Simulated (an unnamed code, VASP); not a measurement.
## Te2Pd in two plane-wave programs

Aim: how closely do two programs agree when they are given the same cell, functional and k mesh? The cell is taken from a series of runs on this material, whose earlier steps may have relaxed, scaled, displaced or heated it; both programs get it as it stands.

Program: the unnamed code. Level of theory: plane waves, with VASP 6.6.1 beside it; PBEsol. Results are calculated unless marked as measured.

### Step 1. Starting point

The cell holds 3 atoms: 1 Pd and 2 Te. Its edges and angles: a = 3.964 Å, b = 4.084 Å, c = 30.424 Å, α = 90.0°, β = 90.0°, γ = 119.0°. Vacuum lies along c.

### Step 2. The unnamed code: zone-centre phonons, PBEsol

The unnamed code runs on its PAW soft_1 files.

Second derivatives magnify differences that forces hide, and they need a tight electronic threshold.

Input file input.yaml:

```yaml
crystal:
  lattice:
    - [3.964364127, 0.0, 0.0]
    - [-1.9821820635, 3.5705696455, 0.0]
    - [0.0, 0.0, 30.424]
  atoms:
    - { symbol: Pd, position: [0.0, 0.0, 0.328687878] }
    - { symbol: Te, position: [0.3293522959, 0.6587045919, 0.3721283382] }
    - { symbol: Te, position: [0.6706477041, 0.3412954081, 0.2852474178] }
  periodic: [true, true, false]
kpoints:
  mp_grid: { grid: [12, 12, 1] }
hamiltonian:
  xc: pbesol
  pseudopotentials: { kind: paw, paw: { folder: soft_1 }, xc_functional: pbe }
scf:
  occupations: { method: fixed }
output:
  eigenvalues: true
phonons:
  method: dfpt
```

Run with:

```bash
$ dft run input.yaml --threads 4 --pin off --max-ram 16384MiB --backend cpu --events-out ev --progress --plain --runs-dir out
```

Numbers of over 12 decimals in the logs are rounded to 6 here.

The program printed:

```text
Warning: crystal.symmetry: narrowed to the stabiliser of the run's FFT grids — unitary ops 4 → 2. A phonons.method: dfpt run fills in the rows of the dynamical matrix that it does not solve by its symmetry operations, which is exact only for operations that map its FFT grids onto themselves: filled in by any other, the frequencies could depend on the order in which like atoms are typed, or, by more than the grids' own error, on where the crystal sits among the grids' points. Excluded: 2 operations. The run can therefore solve more perturbations, solve them on more k-points, or both, and cost more. [rest of the remark cut]
Engine: dft, x86_64-unknown-linux-gnu
Pseudopotentials: kind: paw
Pseudopotential: Pd, paw, valence charge 18, recommended cutoff 420 eV (normal), soft_1/Pd.paw
Pseudopotential: Te, paw, valence charge 16, recommended cutoff 420 eV (normal), soft_1/Te.paw
Functional definition: PBEsol
  exchange = pbesol_x
  correlation = pbesol_c
Crystal: 3 atoms, lattice volume = 430.653 Å³
Basis set: ecut = 420 eV, 8433 PW (Γ), exchange–correlation on 60×60×432 points (8 copies of the dense FFT grid, shifted against one another)
Bands: 30, of which v1, the nominal top of the filled ones, is band 25 counted from 1 (24 counted from 0)
Symmetry: 4 space group operations
k-points: 43 of 144 (irreducible under 2 space group operations, time reversal used)
Non-local potential: Pd, projectors of the file, l = 0: 2, l = 1: 2, l = 2: 2, l = 3: 1
Non-local potential: Te, projectors of the file, l = 0: 2, l = 1: 2, l = 2: 2, l = 3: 1
PAW form: soft (Blöchl's): semilocal exchange-correlation on the pseudo side does not see the compensation charge
PAW frozen core: Pd, regenerated for the run's functional, and the local potential with it (the file was generated under x = pbe(κ = 0.804, μ = 0.219515), c = pbe(β = 0.066725))
PAW frozen core: Te, regenerated for the run's functional, and the local potential with it (the file was generated under x = pbe(κ = 0.804, μ = 0.219515), c = pbe(β = 0.066725))
PAW one-centre angular grid: Pd, 590 points (default); XC on 64 Gauss nodes
PAW one-centre angular grid: Te, 590 points (default); XC on 64 Gauss nodes
Initial density: superposition of atomic densities (neutral atoms: chi_scale 0, normalization atom)
Initial wavefunctions: pseudopotential atomic-orbital guess
Functional: x = pbesol(κ = 0.804, μ = 0.123457), c = pbesol(β = 0.046)
SCF iter   1: F=—  HF=-20714.136730 eV  |F-HF|=—  |Δ(HF+E_count)|=         —  Δρ=6.37e-2  dr2=2.65e1  ethr=3.10e-3  ⟨swp⟩=6.8  Hψ=6255  notcnv=0  defer=128
preconditioner: auto → Resta (q_TF=auto, 1.906 Å⁻¹)  ε∞=2.1  [insulator: Δε(μ)=1.120 eV  Ē_g=7.931 eV  n_scr=52 (ndim 8)  ℏωp=8.4 eV  f_vac=0.777  ε∞_Penn≈2.1  vacuum switching on, ρ_ref=4.6e-3 e/Å³]
SCF iter   2: F=—  HF=-20716.788746 eV  |F-HF|=—  |Δ(HF+E_count)|=    2.65e0  Δρ=6.65e-2  dr2=2.86e1  ethr=3.10e-3  ⟨swp⟩=5.7  Hψ=5090  notcnv=0  defer=129
SCF iter   3: F=—  HF=-20710.691944 eV  |F-HF|=—  |Δ(HF+E_count)|=    6.10e0  Δρ=1.26e-2  dr2=1.10e0  ethr=3.10e-3  ⟨swp⟩=4.3  Hψ=3776  notcnv=0  defer=129
SCF iter   4: F=—  HF=-20710.590371 eV  |F-HF|=—  |Δ(HF+E_count)|=   1.02e-1  Δρ=9.72e-3  dr2=6.20e-1  ethr=2.21e-3  ⟨swp⟩=3.8  Hψ=2680  notcnv=0  defer=129
SCF iter   5: F=—  HF=-20710.520392 eV  |F-HF|=—  |Δ(HF+E_count)|=   7.00e-2  Δρ=3.63e-3  dr2=9.13e-2  ethr=1.24e-3  ⟨swp⟩=2.0  Hψ=2053  notcnv=0  defer=128
SCF iter   6: F=—  HF=-20710.506049 eV  |F-HF|=—  |Δ(HF+E_count)|=   1.43e-2  Δρ=1.76e-3  dr2=2.34e-2  ethr=1.83e-4  ⟨swp⟩=2.0  Hψ=1814  notcnv=0  defer=129
SCF iter   7: F=—  HF=-20710.502963 eV  |F-HF|=—  |Δ(HF+E_count)|=   3.09e-3  Δρ=4.44e-4  dr2=1.73e-3  ethr=4.67e-5  ⟨swp⟩=2.5  Hψ=1831  notcnv=0  defer=129
SCF iter   8: F=—  HF=-20710.502570 eV  |F-HF|=—  |Δ(HF+E_count)|=   3.93e-4  Δρ=2.19e-4  dr2=3.38e-4  ethr=3.46e-6  ⟨swp⟩=2.5  Hψ=1884  notcnv=0  defer=129
SCF iter   9: F=—  HF=-20710.502509 eV  |F-HF|=—  |Δ(HF+E_count)|=   6.06e-5  Δρ=3.44e-5  dr2=7.55e-6  ethr=6.76e-7  ⟨swp⟩=3.1  Hψ=2341  notcnv=0  defer=129
SCF iter  10: F=—  HF=-20710.502517 eV  |F-HF|=—  |Δ(HF+E_count)|=   7.66e-6  Δρ=1.56e-5  dr2=1.55e-6  ethr=1.51e-8  ⟨swp⟩=3.3  Hψ=2889  notcnv=0  defer=129
SCF iter  11: F=—  HF=-20710.502592 eV  |F-HF|=—  |Δ(HF+E_count)|=   7.56e-5  Δρ=1.97e-6  dr2=3.28e-8  ethr=3.10e-9  ⟨swp⟩=2.9  Hψ=2094  notcnv=0  defer=129
SCF iter  12: F=—  HF=-20710.502592 eV  |F-HF|=—  |Δ(HF+E_count)|=   7.55e-9  Δρ=6.73e-7  dr2=2.36e-9  ethr=6.56e-11  ⟨swp⟩=3.7  Hψ=2652  notcnv=0  defer=129
SCF iter  13: F=—  HF=-20710.502592 eV  |F-HF|=—  |Δ(HF+E_count)|=  3.71e-10  Δρ=2.16e-7  dr2=2.51e-10  ethr=4.72e-12  ⟨swp⟩=3.7  Hψ=2874  notcnv=0  defer=129
SCF iter  14: F=-20710.502592 eV  HF=-20710.502592 eV  |F-HF|=1.46e-11  |Δ(HF+E_count)|=  1.46e-11  Δρ=3.24e-8  dr2=8.57e-12  ethr=1.00e-12  ⟨swp⟩=31.8  Hψ=14613  notcnv=0
SCF 1 converged in 14 iterations: F = -20710.502592 eV  dr2 = 8.57e-12
  greatest PAW one-centre occupation: 0.999 electrons in one spin orbital (limit 2), on the Pd atom at site 0 (counted from 0), in its partial waves of l = 0
DFPT response loops at Γ: preconditioner auto → none (the input reference at scf.mixing.eps_inf says where Resta's filter doesn't serve); β = 0.50; Broyden in place of MSR1
SCF converged after 14 iterations
Free energy (F): -20710.502592 eV
Harris-Foulkes:  -20710.502592 eV  (|F-HF|=1.46e-11)
Internal energy: -20710.502592 eV  (E = F + TS)
E sigma→0 (E₀):  -20710.502592 eV
Fermi energy:    -4.606052 eV
--- Per-component energies (eV) ---
  E_band       = -1554.253851
  E_kinetic    = 792.309438
  E_local      = -105725.648708  (includes V_loc(G=0)·N_el)
  E_nonlocal   = 507.107910
  E_hartree    = 52233.253093
  E_xc         = -380.713297
  E_vxc        = -378.470746  (∫ρ·V_xc dr)
  E_paw        = -12930.593919  (= ΣΔE_a)
  E_vpaw       = -1216.058021  (= ΣTr[D̂ρ^β])
  E_aug_tail   = 0.000384  (compensation charges beyond the density's cutoff)
  E_ewald      = 44792.730358
  E_core_change = 1.052148  (= ΣΔE_core)
  E_smearing   = -0.000000  (= −TS)
  E_closure    = 0.000000  (closes the sum)
  Σ components = -20710.502592   (vs F -20710.502592, Δ=0.00e0)
--- Band table (eV; the first three rows and the last of 43) ---
  k-point 0: bands = [... 21 lower, -6.5652, -5.3214, -4.9027, -4.6061, -3.0544, -3.0153, -0.7449 (-0.7452°), -0.7086, ... 1 higher]
  k-point 1: bands = [... 21 lower, -6.6593, -5.3956, -5.0450, -4.7220, -3.4513, -3.0521, -0.5538 (-0.5550°), -0.4899, ... 1 higher]
  k-point 2: bands = [... 21 lower, -6.9685, -5.9122, -5.0612, -4.8726, -4.2019, -3.0951, -0.2676 (-0.2690°), -0.1780, ... 1 higher]
  k-point 42: bands = [... 21 lower, -7.8052, -7.2479, -6.8921, -5.8155, -4.2943, -3.5515, 0.4392 (0.4392°), 0.7414, ... 1 higher]
  ° read free of the cell's end (the report's vacuum.weakly_bound_levels)
--- Phonons (Γ-DFPT): 9 representative perturbations + reference, on 43 of 144 k-points (Σ response iterations 36) ---
  ASR residual: 1.375e-4 → 0.000e0 eV/Å²; symmetrization residual: 4.475e-5 eV/Å²
  The last average, over the group as it would stand without the narrowing to the FFT grids, took up to 9.626e-6 eV/Å² of the zone centre's force constants
  ASR residual per site (eV/Å²): 1.38e-4 3.39e-5 2.21e-5
  Γ frequencies (cm⁻¹): 0.00 0.00 0.00 117.11 121.04 138.92 184.84 190.93 198.40
  non-analytic LO–TO correction: not included (Born effective charges unavailable; polar crystals: no LO–TO splitting at Γ)
```

Elapsed: 54 s, on 4 threads of AMD EPYC 9R45 (Zen 5), shared host; peak memory 2.1 GiB.

(Part 1 of 2 ends here.)

[Lines on the potential files, build, host, timing and source positions are cut from VASP's logs without a mark.]

[Logs are printed without paths, hosts, clocks, repeated set-up lines and the standing remarks that a program may print on its own settings, such as how far it seeks lower states.]

[Hosts, paths, dates, database ids (printed as entryN), source tags and the programs' standing remarks are cut or masked in the printed files.]

[VASP runs that did not converge can be left out without a line of their own.]
